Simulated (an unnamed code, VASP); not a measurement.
# W2C: VASP beside the unnamed code

Wanted: the spread between two codes on one cell, functional and k mesh. The cell is taken from a series of runs on this material, whose earlier steps may have relaxed, scaled, displaced or heated it; both programs get it as it stands.

Main program and level: unnamed code; plane waves, with VASP 6.6.1 beside it; PBE.

## Step 1: Starting point

The cell holds 3 atoms: 1 C and 2 W. Its edges and angles: a = 2.874 Å, b = 2.939 Å, c = 28.600 Å, α = 90.0°, β = 90.0°, γ = 119.3°. Vacuum lies along c.

## Step 2: VASP: zone-centre phonons, PBE

Second derivatives magnify differences that forces hide, and they need a tight electronic threshold.

Lines of VASP's logs that name or quote its potential files are left out.

The input, INCAR:

```
SYSTEM = W2C
PREC = Accurate
ENCUT = 600
EDIFF = 1E-08
NELM = 120
ISMEAR = 1
SIGMA = 0.2
LREAL = .FALSE.
ALGO = Normal
GGA = PE
NBANDS = 14
LASPH = .TRUE.
LORBIT = 11
LWAVE = .FALSE.
LCHARG = .FALSE.
ISIF = 2
IBRION = 8
GGA_COMPAT = .FALSE.
NELMDL = -8
KPAR = 2
```

The input, POSCAR:

```
W2C
1.0
    2.8739283236      0.0000000000      0.0000000000
   -1.4369641618      2.5635617851      0.0000000000
    0.0000000000      0.0000000000     28.6000000000
C W
1 2
Direct
    0.0000000000      0.0000000000      0.3496503497
    0.3273522884      0.6547045769      0.3945014733
    0.6726477116      0.3452954231      0.3047992261
```

The input, KPOINTS:

```
Automatic mesh
0
Gamma
18 18 1
0 0 0
```

PAW data sets: C and W (PBE family, release 64).

Command:

```sh
$ mpirun -np 2 vasp_std
```

Numbers of over 12 decimals in the logs are rounded to 6 here.

The program printed:

```text
[banner, memory and clock lines left out]
running    2 mpi-ranks, on    1 nodes
 distrk:  each k-point on    1 cores,    2 groups
 distr:  one band on    1 cores,    1 groups

 POSCAR found type information on POSCAR C W
 POSCAR found :  2 types and       3 ions
 LDA part: xc-table for (Slater+PW92), standard interpolation
 POSCAR, INCAR and KPOINTS ok, starting setup
 FFT: planning ... GRIDC
 FFT: planning ... GRID_SOFT
 FFT: planning ... GRID
 WAVECAR not read
 entering main loop
       N       E                     dE             d eps       ncg     rms          rms(c)
DAV:   1     0.105814503810E+03    0.10581E+03   -0.55719E+03  2548   0.916E+02
DAV:   2    -0.221030285695E+02   -0.12792E+03   -0.12064E+03  4398   0.178E+02
DAV:   3    -0.362202905608E+02   -0.14117E+02   -0.13658E+02  3538   0.694E+01
DAV:   4    -0.367334749982E+02   -0.51318E+00   -0.50612E+00  3610   0.155E+01
DAV:   5    -0.367503558500E+02   -0.16881E-01   -0.16849E-01  3646   0.240E+00
DAV:   6    -0.367510384688E+02   -0.68262E-03   -0.68251E-03  3914   0.423E-01
DAV:   7    -0.367510482591E+02   -0.97903E-05   -0.97889E-05  3730   0.439E-02
DAV:   8    -0.367510484050E+02   -0.14592E-06   -0.14591E-06  3946   0.466E-03    0.365E+01
DAV:   9    -0.323834249234E+02    0.43676E+01   -0.19524E+01  3294   0.265E+01    0.129E+01
DAV:  10    -0.321417824204E+02    0.24164E+00   -0.18079E+00  2764   0.976E+00    0.632E+00
DAV:  11    -0.321034079162E+02    0.38375E-01   -0.21306E-01  3526   0.334E+00    0.743E-01
DAV:  12    -0.320950555906E+02    0.83523E-02   -0.30824E-02  3480   0.105E+00    0.246E-01
DAV:  13    -0.320942038045E+02    0.85179E-03   -0.46228E-03  3552   0.467E-01    0.959E-02
DAV:  14    -0.320941336168E+02    0.70188E-04   -0.16060E-04  3612   0.105E-01    0.587E-02
[...]
DAV:  21    -0.320943913882E+02   -0.99660E-05   -0.75258E-07  3346   0.271E-03    0.749E-04
DAV:  22    -0.320943980013E+02   -0.66131E-05   -0.21344E-07  3156   0.124E-03    0.809E-04
DAV:  23    -0.320944010332E+02   -0.30319E-05   -0.91021E-08  2918   0.783E-04    0.224E-04
DAV:  24    -0.320944020387E+02   -0.10055E-05   -0.24286E-08  3038   0.549E-04    0.155E-04
DAV:  25    -0.320944022656E+02   -0.22693E-06   -0.25403E-09  2582   0.216E-04    0.711E-05
DAV:  26    -0.320944023939E+02   -0.12829E-06   -0.20787E-09  2406   0.122E-04    0.218E-05
DAV:  27    -0.320944024448E+02   -0.50911E-07   -0.10707E-09  2348   0.890E-05    0.103E-05
DAV:  28    -0.320944024522E+02   -0.74454E-08   -0.14748E-10  2300   0.407E-05
   1 F= -.32094402E+02 E0= -.32095181E+02  d E =0.233472E-02
 Linear response reoptimize wavefunctions to high precision
DAV:   1    -0.320944024549E+02   -0.26607E-08   -0.49988E-11  2282   0.263E-05
DAV:   2    -0.320944024549E+02   -0.81855E-11    0.96288E-12  2162   0.124E-05
 Linear response DOF=           6
 Linear response progress:
  Degree of freedom:   1/  6
       N       E                     dE             d eps       ncg     rms          rms(c)
RMM:   1    -0.118943348662E+00   -0.11894E+00    0.77601E-02  6269   0.205E+00
RMM:   2    -0.117598857765E+00    0.13445E-02   -0.46541E-03  4083   0.536E-01    0.261E-01
RMM:   3    -0.117921415321E+00   -0.32256E-03   -0.79481E-04  4024   0.176E-01    0.141E-01
RMM:   4    -0.118982155877E+00   -0.10607E-02   -0.73034E-04  3933   0.154E-01    0.224E-02
RMM:   5    -0.118817701070E+00    0.16445E-03   -0.34374E-05  4179   0.406E-02    0.234E-03
RMM:   6    -0.118839021159E+00   -0.21320E-04   -0.21093E-06  4554   0.809E-03    0.115E-03
RMM:   7    -0.118824690415E+00    0.14331E-04    0.32965E-08  4181   0.289E-03    0.444E-04
RMM:   8    -0.118830783630E+00   -0.60932E-05    0.60839E-08  4298   0.108E-03    0.106E-04
RMM:   9    -0.118829940223E+00    0.84341E-06    0.37937E-08  4558   0.322E-04    0.146E-05
RMM:  10    -0.118829970538E+00   -0.30314E-07   -0.29408E-09  4788   0.871E-05    0.684E-06
RMM:  11    -0.118829952623E+00    0.17915E-07    0.52293E-09  4587   0.361E-05    0.290E-06
RMM:  12    -0.118829957097E+00   -0.44741E-08   -0.85379E-09  4784   0.186E-05    0.119E-06
 first order change of Fermi-energy   0.11691E-02
 force on displaced ion       1 direction 1 : -15.768   0.000   0.000
 Linear response progress:
  Degree of freedom:   2/  6
       N       E                     dE             d eps       ncg     rms          rms(c)
RMM:   1    -0.119129530775E+00   -0.11913E+00    0.88759E-02  6291   0.208E+00
RMM:   2    -0.118112786671E+00    0.10167E-02   -0.50831E-03  4100   0.562E-01    0.273E-01
RMM:   3    -0.118396822754E+00   -0.28404E-03   -0.91392E-04  4014   0.186E-01    0.147E-01
RMM:   4    -0.119475956685E+00   -0.10791E-02   -0.83470E-04  4006   0.162E-01    0.358E-02
RMM:   5    -0.119424107596E+00    0.51849E-04   -0.61827E-05  4266   0.449E-02    0.226E-02
RMM:   6    -0.119273166208E+00    0.15094E-03   -0.16319E-05  3912   0.244E-02    0.289E-03
RMM:   7    -0.119285167667E+00   -0.12001E-04   -0.61971E-07  4381   0.519E-03    0.754E-04
RMM:   8    -0.119282501910E+00    0.26658E-05   -0.62576E-08  4418   0.124E-03    0.160E-04
RMM:   9    -0.119282995511E+00   -0.49360E-06   -0.41213E-08  4661   0.315E-04    0.856E-05
RMM:  10    -0.119283260036E+00   -0.26453E-06    0.50994E-08  4504   0.107E-04    0.178E-05
RMM:  11    -0.119283365677E+00   -0.10564E-06    0.48190E-08  4662   0.449E-05    0.568E-06
RMM:  12    -0.119283363074E+00    0.26039E-08    0.93544E-09  4706   0.247E-05    0.316E-06
 first order change of Fermi-energy   0.22181E-02
 force on displaced ion       1 direction 2 :  -0.000 -16.401   0.305
 Linear response progress:
  Degree of freedom:   3/  6
       N       E                     dE             d eps       ncg     rms          rms(c)
RMM:   1    -0.140915778850E+00   -0.14092E+00    0.18930E-01  6238   0.223E+00
RMM:   2    -0.144772134994E+00   -0.38564E-02   -0.51472E-03  4135   0.569E-01    0.597E-01
RMM:   3    -0.145478013010E+00   -0.70588E-03   -0.28210E-03  4180   0.300E-01    0.449E-01
RMM:   4    -0.148777014739E+00   -0.32990E-02   -0.54156E-03  4882   0.324E-01    0.265E-01
RMM:   5    -0.145600385972E+00    0.31766E-02   -0.24306E-03  4320   0.244E-01    0.257E-02
RMM:   6    -0.145391341444E+00    0.20904E-03   -0.10408E-04  4220   0.551E-02    0.119E-02
RMM:   7    -0.145375777376E+00    0.15564E-04   -0.52690E-06  4583   0.116E-02    0.314E-03
RMM:   8    -0.145362004124E+00    0.13773E-04   -0.37250E-07  4412   0.306E-03    0.111E-03
RMM:   9    -0.145360663499E+00    0.13406E-05   -0.47616E-08  4569   0.856E-04    0.231E-04
RMM:  10    -0.145361170097E+00   -0.50660E-06    0.55542E-09  4413   0.342E-04    0.965E-05
RMM:  11    -0.145361326447E+00   -0.15635E-06   -0.15070E-08  4520   0.196E-04    0.483E-05
RMM:  12    -0.145361125509E+00    0.20094E-06    0.31346E-08  4585   0.145E-04    0.219E-05
RMM:  13    -0.145361131557E+00   -0.60474E-08   -0.13855E-08  4655   0.114E-04    0.206E-05
 first order change of Fermi-energy   0.88892E-03
 force on displaced ion       1 direction 3 :  -0.000   0.305 -21.738
 Linear response progress:
  Degree of freedom:   4/  6
       N       E                     dE             d eps       ncg     rms          rms(c)
RMM:   1    -0.110697037723E+00   -0.11070E+00   -0.99149E-02  8116   0.195E+00
RMM:   2    -0.108484849750E+00    0.22122E-02   -0.34265E-03  7047   0.370E-01    0.201E-01
RMM:   3    -0.107490286343E+00    0.99456E-03   -0.53195E-04  7396   0.130E-01    0.120E-01
RMM:   4    -0.106934817450E+00    0.55547E-03   -0.58020E-04  7294   0.145E-01    0.183E-02
RMM:   5    -0.106958075666E+00   -0.23258E-04   -0.14388E-05  8200   0.200E-02    0.472E-03
RMM:   6    -0.106959232479E+00   -0.11568E-05   -0.18323E-06  7995   0.648E-03    0.299E-03
RMM:   7    -0.106959306876E+00   -0.74397E-07   -0.41010E-07  7752   0.279E-03    0.707E-04
RMM:   8    -0.106956850124E+00    0.24568E-05   -0.39245E-08  8168   0.935E-04    0.136E-04
RMM:   9    -0.106956410573E+00    0.43955E-06   -0.96421E-08  8590   0.275E-04    0.573E-05
RMM:  10    -0.106956320819E+00    0.89754E-07   -0.22281E-08  8130   0.117E-04    0.222E-05
RMM:  11    -0.106956336881E+00   -0.16062E-07   -0.12440E-08  8572   0.448E-05    0.778E-06
RMM:  12    -0.106956349683E+00   -0.12802E-07   -0.43526E-09  8103   0.272E-05    0.202E-06
RMM:  13    -0.106956356314E+00   -0.66316E-08   -0.29769E-09  8433   0.187E-05    0.766E-07
 first order change of Fermi-energy  -0.12593E-02
 force on displaced ion       2 direction 1 :  -6.898   0.021  -0.001
 Linear response progress:
  Degree of freedom:   5/  6
       N       E                     dE             d eps       ncg     rms          rms(c)
RMM:   1    -0.110886794961E+00   -0.11089E+00   -0.99177E-02  4499   0.194E+00
RMM:   2    -0.108716864979E+00    0.21699E-02   -0.34784E-03  3918   0.374E-01    0.205E-01
RMM:   3    -0.107788229476E+00    0.92864E-03   -0.51095E-04  4116   0.127E-01    0.123E-01
RMM:   4    -0.107290913256E+00    0.49732E-03   -0.55152E-04  4041   0.141E-01    0.221E-02
RMM:   5    -0.107304497925E+00   -0.13585E-04   -0.35009E-05  4460   0.295E-02    0.189E-02
RMM:   6    -0.107307132724E+00   -0.26348E-05   -0.85103E-06  4265   0.148E-02    0.253E-03
RMM:   7    -0.107308859386E+00   -0.17267E-05   -0.53974E-07  4514   0.347E-03    0.729E-04
RMM:   8    -0.107307035611E+00    0.18238E-05   -0.32632E-08  4445   0.888E-04    0.255E-04
RMM:   9    -0.107306149535E+00    0.88608E-06   -0.75281E-09  4480   0.342E-04    0.830E-05
RMM:  10    -0.107305868323E+00    0.28121E-06   -0.62735E-09  4562   0.150E-04    0.260E-05
RMM:  11    -0.107305907600E+00   -0.39277E-07   -0.17137E-08  4686   0.588E-05    0.122E-05
RMM:  12    -0.107305907553E+00    0.47408E-10    0.58765E-09  4518   0.490E-05    0.669E-06
 first order change of Fermi-energy  -0.23676E+00
 force on displaced ion       2 direction 2 :  -0.000  -6.892  -0.365
 Linear response progress:
  Degree of freedom:   6/  6
       N       E                     dE             d eps       ncg     rms          rms(c)
RMM:   1    -0.159815863343E+00   -0.15982E+00   -0.10350E-01  4463   0.192E+00
RMM:   2    -0.156821402691E+00    0.29945E-02   -0.41251E-03  3981   0.404E-01    0.525E-01
RMM:   3    -0.156514432298E+00    0.30697E-03   -0.63931E-04  4299   0.137E-01    0.299E-01
RMM:   4    -0.156786764996E+00   -0.27233E-03   -0.50550E-04  4424   0.138E-01    0.113E-01
RMM:   5    -0.156576843601E+00    0.20992E-03   -0.26811E-04  4332   0.790E-02    0.393E-02
RMM:   6    -0.156554344013E+00    0.22500E-04   -0.25394E-05  4015   0.269E-02    0.819E-03
RMM:   7    -0.156528688441E+00    0.25656E-04   -0.33829E-06  4286   0.118E-02    0.232E-03
RMM:   8    -0.156528648460E+00    0.39981E-07   -0.16103E-07  4529   0.215E-03    0.121E-03
RMM:   9    -0.156528173473E+00    0.47499E-06   -0.42488E-08  4303   0.107E-03    0.335E-04
RMM:  10    -0.156528546265E+00   -0.37279E-06   -0.12992E-08  4475   0.464E-04    0.108E-04
RMM:  11    -0.156529280627E+00   -0.73436E-06   -0.45866E-09  4545   0.254E-04    0.813E-05
RMM:  12    -0.156530561263E+00   -0.12806E-05    0.42665E-09  4654   0.238E-04    0.531E-05
RMM:  13    -0.156531053927E+00   -0.49266E-06   -0.86891E-08  4696   0.145E-04    0.351E-05
RMM:  14    -0.156531299694E+00   -0.24577E-06   -0.44861E-08  4737   0.104E-04    0.112E-05
RMM:  15    -0.156531318829E+00   -0.19136E-07   -0.11830E-07  4756   0.686E-05    0.850E-06
RMM:  16    -0.156531320252E+00   -0.14230E-08   -0.53535E-08  4728   0.493E-05    0.369E-06
 first order change of Fermi-energy  -0.10296E+00
 force on displaced ion       2 direction 3 :   0.000  -0.353 -11.870
 Linear response finished
```

OUTCAR, selected parts (step 2):

```text
ion  position               nearest neighbor table
   1  0.000  0.000  0.350-   2 2.11   3 2.11   3 2.12   2 2.12   3 2.12   2 2.12
   2  0.327  0.655  0.395-   1 2.11   1 2.12   1 2.12   3 3.05   3 3.05   3 3.12
   3  0.673  0.345  0.305-   1 2.11   1 2.12   1 2.12   2 3.05   2 3.05   2 3.12

  LATTYP: Found a base centered orthorhombic cell.
 ALAT       =     2.8739283236
 B/A-ratio  =     1.7840123319
 C/A-ratio  =     9.9515355916

 Subroutine GETGRP returns: Found  4 space group operations
 (whereof  2 operations were pure point group operations)

The static configuration has the point symmetry C_1h.
 The point group associated with its full space group is C_2h.

 Found     91 irreducible k-points:

   k-points           NKPTS =     91   k-points in BZ     NKDIM =     91   number of bands    NBANDS=     14

   dimension x,y,z NGX =    24 NGY =   24 NGZ =  240
   dimension x,y,z NGXF=    48 NGYF=   48 NGZF=  480

   ENCUT  =  600.0 eV  44.10 Ry    6.64 a.u.   5.74  5.87 57.12*2*pi/ulx,y,z

   NELECT =      16.0000    total number of electrons

 k-points in reciprocal lattice and weights: Automatic mesh
   0.00000000  0.00000000  0.00000000       0.003
   0.05555556  0.00000000  0.00000000       0.012
   0.11111111  0.00000000  0.00000000       0.012
   0.16666667  0.00000000  0.00000000       0.012
   0.22222222  0.00000000  0.00000000       0.012
   0.27777778  0.00000000  0.00000000       0.012
   0.33333333  0.00000000  0.00000000       0.012
   0.38888889  0.00000000  0.00000000       0.012
   0.44444444  0.00000000  0.00000000       0.012
[...]
0.11111111  0.44444444  0.00000000       0.006
   0.00000000  0.50000000  0.00000000       0.003

 average (electrostatic) potential at core
       1 -58.4459       2 -48.8214       3 -48.8214

  Total       -0.2084330     -2.3076024     -0.0980633      0.0000000     -0.0036354      0.0000000
  in kB       -1.5848616    -17.5463103     -0.7456434      0.0000000     -0.0276426      0.0000000
  external PRESSURE =      -6.6256051 kB  Pullay stress =       0.0000000 kB

  energy-cutoff  :      600.00
  volume of cell :      210.71
      direct lattice vectors                 reciprocal lattice vectors
     2.873928324  0.000000000  0.000000000     0.347955790  0.195041135  0.000000000
    -1.436964162  2.563561785  0.000000000     0.000000000  0.390082270  0.000000000
     0.000000000  0.000000000 28.600000000     0.000000000  0.000000000  0.034965035

 POSITION                                       TOTAL-FORCE (eV/Angst)
 -----------------------------------------------------------------------------------
      0.00000      0.00000     10.00000         0.000000      0.000000      0.000000
     -0.00000      1.67838     11.28274         0.000000     -0.001310     -0.029183
      1.43696      0.88519      8.71726        -0.000000      0.001310      0.029183
 -----------------------------------------------------------------------------------
    total drift:                               -0.000000      0.000000      0.000005

 Eigenvectors and eigenvalues of the dynamical matrix
 ----------------------------------------------------

   1 f  =   21.380764 THz   134.339304 2PiTHz  713.185532 cm-1    88.423697 meV
             X         Y         Z           dx          dy          dz
      0.000000  0.000000 10.000000     0.000000   -0.055949    0.982459
     -0.000000  1.678376 11.282742    -0.000000    0.007098   -0.125584
      1.436964  0.885186  8.717258    -0.000000    0.007098   -0.125584

   2 f  =   18.554134 THz   116.579062 2PiTHz  618.899290 cm-1    76.733698 meV
             X         Y         Z           dx          dy          dz
      0.000000  0.000000 10.000000     0.000000   -0.982473   -0.055943
     -0.000000  1.678376 11.282742    -0.000000    0.125530    0.007122
      1.436964  0.885186  8.717258    -0.000000    0.125530    0.007122

   3 f  =   18.202553 THz   114.370016 2PiTHz  607.171825 cm-1    75.279678 meV
             X         Y         Z           dx          dy          dz
      0.000000  0.000000 10.000000     0.984061    0.000000    0.000000
     -0.000000  1.678376 11.282742    -0.125747   -0.000000   -0.000000
      1.436964  0.885186  8.717258    -0.125747   -0.000000    0.000000

   4 f  =    4.152050 THz    26.088100 2PiTHz  138.497481 cm-1    17.171491 meV
             X         Y         Z           dx          dy          dz
      0.000000  0.000000 10.000000     0.000000    0.000000   -0.000000
     -0.000000  1.678376 11.282742    -0.000000    0.082628    0.702262
      1.436964  0.885186  8.717258     0.000000   -0.082628   -0.702262

   5 f  =    2.803920 THz    17.617547 2PiTHz   93.528694 cm-1    11.596075 meV
             X         Y         Z           dx          dy          dz
      0.000000  0.000000 10.000000    -0.000000   -0.000000   -0.000000
     -0.000000  1.678376 11.282742    -0.707107    0.000000   -0.000000
      1.436964  0.885186  8.717258     0.707107   -0.000000    0.000000

   6 f  =    2.700314 THz    16.966571 2PiTHz   90.072766 cm-1    11.167595 meV
             X         Y         Z           dx          dy          dz
      0.000000  0.000000 10.000000    -0.000000   -0.000000   -0.000000
     -0.000000  1.678376 11.282742    -0.000000   -0.702262    0.082628
      1.436964  0.885186  8.717258     0.000000    0.702262   -0.082628

   7 f/i=    0.000244 THz     0.001531 2PiTHz    0.008128 cm-1     0.001008 meV
             X         Y         Z           dx          dy          dz
      0.000000  0.000000 10.000000    -0.000000    0.092462   -0.151930
     -0.000000  1.678376 11.282742    -0.000000    0.361703   -0.594437
      1.436964  0.885186  8.717258    -0.000000    0.361703   -0.594437

   8 f/i=    0.000372 THz     0.002338 2PiTHz    0.012410 cm-1     0.001539 meV
             X         Y         Z           dx          dy          dz
      0.000000  0.000000 10.000000     0.177834    0.000000   -0.000000
     -0.000000  1.678376 11.282742     0.695836    0.000000   -0.000000
      1.436964  0.885186  8.717258     0.695836    0.000000   -0.000000

   9 f/i=    0.002021 THz     0.012696 2PiTHz    0.067400 cm-1     0.008357 meV
             X         Y         Z           dx          dy          dz
      0.000000  0.000000 10.000000     0.000000    0.151878    0.092528
     -0.000000  1.678376 11.282742     0.000000    0.594443    0.361695
      1.436964  0.885186  8.717258     0.000000    0.594443    0.361695

 ELASTIC MODULI CONTR FROM IONIC RELAXATION (kBar)
 Direction    XX          YY          ZZ          XY          YZ          ZX
 --------------------------------------------------------------------------------
 XX        -881.2076   -573.4298   -483.0569      0.0000     51.9691     -0.0000
 YY        -573.4298   -631.3842   -436.8199      0.0000    -72.9100     -0.0000
 ZZ        -483.0569   -436.8199   -322.8915      0.0000    -22.1322     -0.0000
 XY           0.0000      0.0000      0.0000    -37.0224     -0.0000     59.8558
 YZ          51.9691    -72.9100    -22.1322     -0.0000    -47.1753      0.0000
 ZX          -0.0000     -0.0000     -0.0000     59.8558      0.0000    -96.7715
 --------------------------------------------------------------------------------
```

The data set W keeps the semicore shell frozen, which is cheaper and a little less accurate.

[end of part 1 of 2]

[Lines on the potential files, build, host, timing and source positions are cut from VASP's logs without a mark.]

[Logs are printed without paths, hosts, clocks, repeated set-up lines and the standing remarks that a program may print on its own settings, such as how far it seeks lower states.]

[Hosts, paths, dates, database ids (printed as entryN), source tags and the programs' standing remarks are cut or masked in the printed files.]

[VASP runs that did not converge can be left out without a line of their own.]
